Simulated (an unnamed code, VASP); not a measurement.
# NaH in two plane-wave programs

Wanted: the spread between two codes on one cell, functional and k mesh. The cell is generated by rule, not measured, and may not be a known phase. The structure shown is the end of the unnamed-code relaxation below.

Program: the unnamed code. Level of theory: plane waves, with VASP 6.6.1 beside it; LDA. Results are calculated unless marked as measured.

The structure was built from a prototype and need not be the compound's stable phase.

## Step 1: Starting point

It takes space group I4/mmm (No. 139, tetragonal). The conventional cell has a = 3.422 Å, b = 3.422 Å, c = 4.620 Å, α = 90.00°, β = 90.00°, γ = 90.00°. Nearest to H lie 6 Na at 2.31 to 2.42 Å. Na has 6 H at 2.31 to 2.42 Å nearest. Farther neighbours are not listed.

## Step 2: unnamed code: relaxation, LDA

The unnamed code runs on its default PAW (the set named soft_2) files.

This run makes the geometry at which the two programs are then compared.

Contents of input.yaml:

```yaml
crystal:
  lattice:
    - [3.422, 0.0, 0.0]
    - [0.0, 3.422, 0.0]
    - [0.0, 0.0, 4.8403928327]
  atoms:
    - { symbol: H, position: [0.0, 0.0, 0.0] }
    - { symbol: Na, position: [0.5, 0.5, 0.0] }
    - { symbol: H, position: [0.5, 0.5, 0.5] }
    - { symbol: Na, position: [0.0, 0.0, 0.5] }
kpoints:
  mp_grid: { grid: [8, 8, 6] }
scf:
  occupations: { method: fixed }
  max_iter: 120
hamiltonian:
  xc: lda
output: {}
relax:
  f_tol: 0.01
  max_steps: 40
  cell: { fix: [a, b, angles] }
```

On the command line:

```bash
$ dft run input.yaml --threads 4 --pin off --max-ram 10240MiB --backend cpu --events-out ev --progress --plain --runs-dir out
```

Numbers of over 12 decimals in the logs are rounded to 6 here.

Log:

```text
Engine: dft, aarch64-unknown-linux-gnu
Pseudopotentials: kind: paw
Pseudopotential: H, paw, valence charge 1, recommended cutoff 420 eV (normal), H.paw
Pseudopotential: Na, paw, valence charge 9, recommended cutoff 420 eV (normal), Na.paw
Functional definition: SPW92
  exchange = slater_x
  correlation = pw_c
Crystal: 4 atoms, lattice volume = 56.681 Å³
Basis set: ecut = 420 eV, 1093 PW (Γ)
Bands: 14, of which v1, the nominal top of the filled ones, is band 10 counted from 1 (9 counted from 0)
Symmetry: 32 space group operations
Space group: I4/mmm (ITA 139), of the structure as read, at distance tolerance 3.8e-5 Å
k-points: 60 of 384
Non-local potential: H, projectors of the file, l = 0: 2, l = 1: 1
Non-local potential: Na, projectors of the file, l = 0: 3, l = 1: 2, l = 2: 1
PAW form: soft (Blöchl's): semilocal exchange-correlation on the pseudo side does not see the compensation charge
PAW frozen core: Na, regenerated for the run's functional, and the local potential with it (the file was generated under x = pbe(κ = 0.804, μ = 0.219515), c = pbe(β = 0.066725))
PAW one-centre angular grid: H, 110 points (default); XC on 64 Gauss nodes
PAW one-centre angular grid: Na, 110 points (default); XC on 64 Gauss nodes
Initial density: superposition of atomic densities (neutral atoms: chi_scale 0, normalization atom), corrected by the library's trained network
Initial wavefunctions: pseudopotential atomic-orbital guess
Functional: x = slater, c = lda
SCF iter   1: F=—  HF=-2965.366296 eV  |F-HF|=—  |Δ(HF+E_count)|=         —  Δρ=1.17e-2  dr2=6.16e-2  ethr=1.77e-3  ⟨swp⟩=3.8  Hψ=3416  notcnv=0  defer=93
preconditioner: auto → none  [insulator: Δε(μ)=3.226 eV  Ē_g=7.875 eV  n_scr=14 (ndim 8)  ℏωp=9.9 eV  f_vac=0.000  ε∞_Penn≈2.6]
SCF iter   2: F=—  HF=-2965.338346 eV  |F-HF|=—  |Δ(HF+E_count)|=   2.80e-2  Δρ=3.01e-3  dr2=4.61e-3  ethr=3.08e-4  ⟨swp⟩=2.6  Hψ=1734  notcnv=0  defer=89
SCF iter   3: F=—  HF=-2965.336581 eV  |F-HF|=—  |Δ(HF+E_count)|=   1.77e-3  Δρ=1.62e-4  dr2=9.19e-6  ethr=2.31e-5  ⟨swp⟩=2.0  Hψ=1077  notcnv=0  defer=115
SCF iter   4: F=—  HF=-2965.336580 eV  |F-HF|=—  |Δ(HF+E_count)|=   9.85e-7  Δρ=5.35e-5  dr2=4.50e-7  ethr=4.60e-8  ⟨swp⟩=2.6  Hψ=1437  notcnv=0  defer=47
iter 5 did not close the SCF: its close was put off for the readings that it lacked (scf_convergence_deferred on its scf_iter line)
SCF iter   5: F=-2965.336580 eV  HF=-2965.336580 eV  |F-HF|=4.06e-8  |Δ(HF+E_count)|=   7.28e-7  Δρ=1.21e-5  dr2=5.38e-8  ethr=2.25e-9  ⟨swp⟩=3.0  Hψ=1437  notcnv=0  defer=48
SCF iter   6: F=-2965.336580 eV  HF=-2965.336580 eV  |F-HF|=8.19e-11  |Δ(HF+E_count)|=   2.54e-8  Δρ=1.04e-6  dr2=1.63e-10  ethr=2.69e-10  ⟨swp⟩=2.0  Hψ=2961  notcnv=0
SCF 1 converged in 6 iterations: F = -2965.336580 eV  dr2 = 1.63e-10
  greatest PAW one-centre occupation: 0.999 electrons in one spin orbital (limit 2), on the Na atom at site 3 (counted from 0), in its partial waves of l = 0
relax step   1: F+E_penalty+E_count = -2965.33658032 eV  Δ(F+E_penalty+E_count) = +0.000e0 eV  max|allowed force component| = 4.506e-29 eV/Å  Δτ_max = 0.0000 Å  P = -2.167 GPa  Ω = 56.681 Å³  fix = [a, b, alpha, beta, gamma]  reactions: a -2.165, b -2.165 GPa  (6 SCF iters, dr2 threshold 1.00e-7 eV, accepted)
[...]
relax step   2: F+E_penalty+E_count = -2965.35399179 eV  Δ(F+E_penalty+E_count) = -1.741e-2 eV  max|allowed force component| = 2.088e-29 eV/Å  Δτ_max = 0.0000 Å  P = -1.480 GPa  Ω = 54.908 Å³  energy of the carried Pulay correction = +6.228e-4 eV  fix = [a, b, alpha, beta, gamma]  reactions: a -1.826, b -1.826 GPa  (4 SCF iters, dr2 threshold 4.00e-7 eV, accepted)
[...]
relax step   3: F+E_penalty+E_count = -2965.35621393 eV  Δ(F+E_penalty+E_count) = -2.222e-3 eV  max|allowed force component| = 1.606e-29 eV/Å  Δτ_max = 0.0000 Å  P = -0.999 GPa  Ω = 53.901 Å³  energy of the carried Pulay correction = +9.850e-4 eV  fix = [a, b, alpha, beta, gamma]  reactions: a -1.610, b -1.610 GPa  (4 SCF iters, dr2 threshold 4.00e-7 eV, accepted)
[...]
relax step   4: F+E_penalty+E_count = -2965.35628632 eV  Δ(F+E_penalty+E_count) = -7.239e-5 eV  max|allowed force component| = 6.853e-30 eV/Å  Δτ_max = 0.0000 Å  P = -1.099 GPa  Ω = 54.100 Å³  energy of the carried Pulay correction = +9.131e-4 eV  fix = [a, b, alpha, beta, gamma]  reactions: a -1.654, b -1.654 GPa  (3 SCF iters, dr2 threshold 1.26e-7 eV, accepted)
[...]
relax step   5: F+E_penalty+E_count = -2965.35552105 eV  Δ(F+E_penalty+E_count) = +7.653e-4 eV  max|allowed force component| = 1.367e-29 eV/Å  Δτ_max = 0.0000 Å  P = -1.109 GPa  Ω = 54.100 Å³  fix = [a, b, alpha, beta, gamma]  reactions: a -1.659, b -1.659 GPa  stress off target by 7.51e-3 GPa on what of the cell is left free  SCF on the basis re-selected at this cell (its energy is not comparable with the rows above)  (4 SCF iters)
basis re-selected at this cell: Δ(F+E_penalty+E_count) = +7.653e-4 eV, ΔP = -0.009 GPa vs the last step (what re-selecting the basis moved, of the pressure what is left beyond the Pulay correction that the steps carried, after the strain that the cell walked since its last selection, with what the two solves' SCF thresholds leave and, on support functions, any second-order correction that the steps lacked; it is no measure of the basis error at this ecutwfc). The dense FFT grid was sized anew with the basis: this SCF ran on 24×24×32 points, the steps before it on 24×24×36, so part of this shift can come from that change (see relax.cell in the input reference). [rest of the remark cut]
SCF converged after 4 iterations
Free energy (F): -2965.355521 eV
Harris-Foulkes:  -2965.355521 eV  (|F-HF|=5.00e-12)
Internal energy: -2965.355521 eV  (E = F + TS)
E sigma→0 (E₀):  -2965.355521 eV
Fermi energy:    0.948971 eV
--- Per-component energies (eV) ---
  E_band       = -450.976701
  E_kinetic    = 267.181326
  E_local      = -2629.207745  (includes V_loc(G=0)·N_el)
  E_nonlocal   = 235.991058
  E_hartree    = 939.275582
  E_xc         = -93.751886
  E_vxc        = -122.066850  (∫ρ·V_xc dr)
  E_paw        = -489.993856  (= ΣΔE_a)
  E_vpaw       = -81.423913  (= ΣTr[D̂ρ^β])
  E_aug_tail   = -0.001876  (compensation charges beyond the density's cutoff)
  E_ewald      = -1195.129904
  E_core_change = 0.281780  (= ΣΔE_core)
  E_smearing   = -0.000000  (= −TS)
  E_closure    = 0.000000  (closes the sum)
  Σ components = -2965.355521   (vs F -2965.355521, Δ=0.00e0)
--- Forces (eV/Å), atoms counted from 1 ---
  atom   1  H     -0.00000000    -0.00000000     0.00000000
  atom   2  Na     0.00000000     0.00000000     0.00000000
  atom   3  H      0.00000000    -0.00000000     0.00000000
  atom   4  Na     0.00000000     0.00000000     0.00000000
  max |Σ_I F_I| component: 2.49e-29 eV/Å
--- Stress (GPa, compression-positive) ---
       -1.659295       0.000000       0.000000
        0.000000      -1.659295       0.000000
        0.000000       0.000000      -0.007509
  P = ⅓ Tr σ = -1.1087 GPa (-11.087 kbar)
--- Relaxed structure (4 steps of the walk, 4 accepted, 1 SCFs on fresh bases) ---
  F+E_penalty+E_count = -2965.35552105 eV   max|allowed force component| = 1.367e-29 eV/Å   (the final SCF, on the basis selected at the relaxed cell)
  cell:  # Å, volume = 54.0997 Å³
    - [3.422, 0, 0]
    - [0, 3.422, 0]
    - [0, 0, 4.619920]
  atoms:
    - { symbol: H, position: [0, 0, 0] }
    - { symbol: Na, position: [0.500000, 0.500000, 0] }
    - { symbol: H, position: [0.500000, 0.500000, 0.500000] }
    - { symbol: Na, position: [0, 0, 0.500000] }
```

Elapsed: 2.3 s, on 4 threads of Arm Neoverse V1, shared host; peak memory 0.33 GiB.

## Step 3: VASP: single point, LDA

The same cell, functional (in two slightly different forms) and mesh now go to VASP, with its own data sets.

Lines of VASP's logs that name or quote its potential files are left out.

Contents of INCAR:

```
SYSTEM = NaH
ALGO = Normal
EDIFF = 1E-6
ENCUT = 520
GGA = CA
ISIF = 2
ISMEAR = 0
LASPH = .TRUE.
LCHARG = .TRUE.
LELF = .TRUE.
LREAL = .FALSE.
LVHAR = .TRUE.
LWAVE = .FALSE.
NBANDS = 16
NELM = 100
PREC = Accurate
SIGMA = 0.01
```

Contents of POSCAR:

```
NaH
1.0
    3.4220000000      0.0000000000      0.0000000000
    0.0000000000      3.4220000000      0.0000000000
    0.0000000000      0.0000000000      4.6199203401
H Na
2 2
Direct
    0.0000000000      0.0000000000      0.0000000000
    0.5000000000      0.5000000000      0.5000000000
    0.5000000000      0.5000000000      0.0000000000
    0.0000000000      0.0000000000      0.5000000000
```

Contents of KPOINTS:

```
k-points
0
G
  8 8 6
  0 0 0
```

The projector-augmented-wave data sets are H and Na_pv (LDA family, release 64).

On the command line:

```bash
$ mpirun -np 1 vasp_std > vasp.out
```

Log:

```text
[banner, memory and clock lines left out]
POSCAR found type information on POSCAR H Na
 POSCAR found :  2 types and       4 ions
 LDA part: xc-table for (Slater(with rela. corr.)+CA(PZ))
 , standard interpolation
 POSCAR, INCAR and KPOINTS ok, starting setup
 FFT: planning ... GRIDC
 FFT: planning ... GRID_SOFT
 FFT: planning ... GRID
 WAVECAR not read
 entering main loop
N       E                     dE             d eps       ncg     rms          rms(c)
DAV:   1     0.103795612060E+03    0.10380E+03   -0.80978E+03  1920   0.106E+03
DAV:   2    -0.691624173530E+01   -0.11071E+03   -0.10781E+03  2048   0.293E+02
DAV:   3    -0.115866630168E+02   -0.46704E+01   -0.46633E+01  2528   0.621E+01
DAV:   4    -0.116396329555E+02   -0.52970E-01   -0.52969E-01  2064   0.733E+00
DAV:   5    -0.116405013707E+02   -0.86842E-03   -0.86841E-03  2576   0.902E-01    0.431E+00
DAV:   6    -0.109846367570E+02    0.65586E+00   -0.26254E-01  2608   0.409E+00    0.200E+00
DAV:   7    -0.107964678351E+02    0.18817E+00   -0.30044E-01  2640   0.280E+00    0.416E-01
DAV:   8    -0.107992558842E+02   -0.27880E-02   -0.19003E-02  2216   0.139E+00    0.105E-01
DAV:   9    -0.107990071615E+02    0.24872E-03   -0.10464E-03  2656   0.457E-01    0.330E-02
DAV:  10    -0.107989664429E+02    0.40719E-04   -0.92070E-05  2120   0.752E-02    0.805E-03
DAV:  11    -0.107989672264E+02   -0.78352E-06   -0.60089E-06  2344   0.117E-02
   1 F= -.10798967E+02 E0= -.10798967E+02  d E =-.600183E-25
```

Hardware: 1 MPI rank of an x86-64 processor (model not recorded), shared host.

From OUTCAR (step 3):

```text
 ion  position               nearest neighbor table
   1  0.000  0.000  0.000-
   2  0.500  0.500  0.500-
   3  0.500  0.500  0.000-
   4  0.000  0.000  0.500-

   2 primitive cells build up your supercell.

   2 primitive cells build up your supercell.

----------------------------------------------------------------------------------------

  volume of cell :      27.0498

  direct lattice vectors                    reciprocal lattice vectors
    -1.711000000 -1.711000000 -2.309960170     0.000000000 -0.292226768 -0.216453949
     1.711000000  1.711000000 -2.309960170     0.292226768  0.000000000 -0.216453949
     1.711000000 -1.711000000  2.309960170     0.292226768 -0.292226768  0.000000000

 Following reciprocal coordinates:
            Coordinates               Weight
  0.000000  0.000000  0.000000      1.000000
  0.125000  0.000000  0.000000      4.000000
  0.250000  0.000000  0.000000      4.000000
  0.375000  0.000000  0.000000      4.000000
  0.500000  0.000000  0.000000      2.000000
  0.125000  0.125000  0.000000      4.000000
  0.250000  0.125000  0.000000      8.000000
  0.375000  0.125000  0.000000      8.000000
  0.500000  0.125000  0.000000      4.000000
  0.250000  0.250000  0.000000      4.000000
  0.375000  0.250000  0.000000      8.000000
  0.500000  0.250000  0.000000      4.000000
  0.375000  0.375000  0.000000      4.000000
  0.500000  0.375000  0.000000      4.000000
  0.500000  0.500000  0.000000      1.000000
[...]
13       8.9301      0.00000
     14       8.9301      0.00000
     15      12.9435      0.00000
     16      12.9435      0.00000

 k-point    13 :       0.3750    0.3750    0.0000
  band No.  band energies     occupation
      1     -23.2773      2.00000
      2     -23.2723      2.00000
      3     -23.2209      2.00000
      4     -23.2186      2.00000
      5     -23.2112      2.00000
      6     -23.2060      2.00000
      7      -2.2242      2.00000
      8      -1.2468      2.00000
      9       3.4570      0.00000
     10       4.2146      0.00000
     11       6.7790      0.00000
     12       8.1056      0.00000
     13       9.3064      0.00000
     14       9.9950      0.00000
     15      10.0670      0.00000
     16      11.5626      0.00000

 k-point    14 :       0.5000    0.3750    0.0000
  band No.  band energies     occupation
      1     -23.2805      2.00000
      2     -23.2805      2.00000
      3     -23.2152      2.00000
      4     -23.2152      2.00000
      5     -23.2127      2.00000
      6     -23.2127      2.00000
      7      -1.5793      2.00000
      8      -1.5793      2.00000
      9       3.4929      0.00000
     10       3.4929      0.00000
     11       7.9951      0.00000
     12       7.9951      0.00000
     13       9.1417      0.00000
     14       9.1417      0.00000
     15      10.9725      0.00000
     16      10.9725      0.00000

 k-point    15 :       0.5000    0.5000    0.0000
  band No.  band energies     occupation
      1     -23.2857      2.00000
      2     -23.2857      2.00000
      3     -23.2157      2.00000
      4     -23.2157      2.00000
      5     -23.2119      2.00000
      6     -23.2119      2.00000
      7      -1.3665      2.00000
      8      -1.3665      2.00000
      9       3.1157      0.00000
     10       3.1157      0.00000
     11       8.9113      0.00000
     12       8.9113      0.00000
     13       9.6860      0.00000
     14       9.6860      0.00000
     15       9.7529      0.00000
     16       9.7529      0.00000

 [... further k-points ...]

------------------------ aborting loop because EDIFF is reached ----------------------------------------

  FORCE on cell =-STRESS in cart. coord.  units (eV):
  Direction    XX          YY          ZZ          XY          YZ          ZX
  --------------------------------------------------------------------------------------
  augment    93.05287    93.05287    93.25514     0.00000    -0.00000     0.00000
  -------------------------------------------------------------------------------------
  Total       -0.5827273     -0.5827273     -0.0185281      0.0000000      0.0000000      0.0000000
  in kB      -17.2576404    -17.2576404     -0.5487159      0.0000000      0.0000000      0.0000000
  external PRESSURE =     -11.6879989 kB  Pullay stress =       0.0000000 kB

 VOLUME and BASIS-vectors are now :
 -----------------------------------------------------------------------------
  energy-cutoff  :      520.00
  volume of cell :       54.10
      direct lattice vectors                 reciprocal lattice vectors
     3.422000000  0.000000000  0.000000000     0.292226768  0.000000000  0.000000000
     0.000000000  3.422000000  0.000000000     0.000000000  0.292226768  0.000000000
     0.000000000  0.000000000  4.619920340     0.000000000  0.000000000  0.216453949

 POSITION                                       TOTAL-FORCE (eV/Angst)
 -----------------------------------------------------------------------------------
      0.00000      0.00000      0.00000        -0.000000     -0.000000     -0.000000
      1.71100      1.71100      2.30996        -0.000000     -0.000000     -0.000000
      1.71100      1.71100      0.00000         0.000000      0.000000      0.000000
      0.00000      0.00000      2.30996        -0.000000     -0.000000      0.000000
 -----------------------------------------------------------------------------------
    total drift:                                0.000000      0.000000      0.000000

  FREE ENERGIE OF THE ION-ELECTRON SYSTEM (eV)
  ---------------------------------------------------
  free  energy   TOTEN  =       -10.7989672264 eV

  energy  without entropy=      -10.7989672264  energy(sigma->0) =      -10.79896723

[... 9 further parts left out ...]
```

The run ends at a pressure of -1.17 GPa.

## Step 4: Comparison

Known differences besides the potentials themselves: the two LDA forms differ slightly; fixed occupations in the unnamed code, narrow Gaussian smearing in VASP; the data sets hold 20 valence electrons in the unnamed code (on its default PAW (the set named soft_2) files) and 16 in VASP; the cutoff is 420 eV in the unnamed code and 520 eV in VASP; VASP's log shows a relativistic correction to its local exchange, the unnamed code's none; the unnamed code's pressure holds a Pulay correction, VASP's none. Total energies have different zeros and are not compared.

Compared:

```csv
quantity,unnamed code,VASP,difference
pressure (GPa),-1.11,-1.17,+0.06
gap on the k mesh (eV),3.466,3.465,+0.001
```

A gap on the mesh is an upper bound, since the band edges may lie between its points.

## Step 5: What came out

```
difference in gap on the k mesh (single point, LDA) : 0.0012 eV
```

In words: The difference in gap on the k mesh is 0.0012 eV (single point, LDA), within the 0.08 eV picked in this series as the mark of a large difference. The data sets hold unlike numbers of valence electrons (20 in the unnamed code and 16 in VASP), so part of the differences may come from the potentials. 1 further pair of this series is not shown here. Such differences can come from data sets, numerical settings and the points named under the comparisons, not from the functional's error against experiment.

[Lines on the potential files, build, host, timing and source positions are cut from VASP's logs without a mark.]

[Logs are printed without paths, hosts, clocks, repeated set-up lines and the standing remarks that a program may print on its own settings, such as how far it seeks lower states.]

[Hosts, paths, dates, database ids (printed as entryN), source tags and the programs' standing remarks are cut or masked in the printed files.]

[VASP runs that did not converge can be left out without a line of their own.]
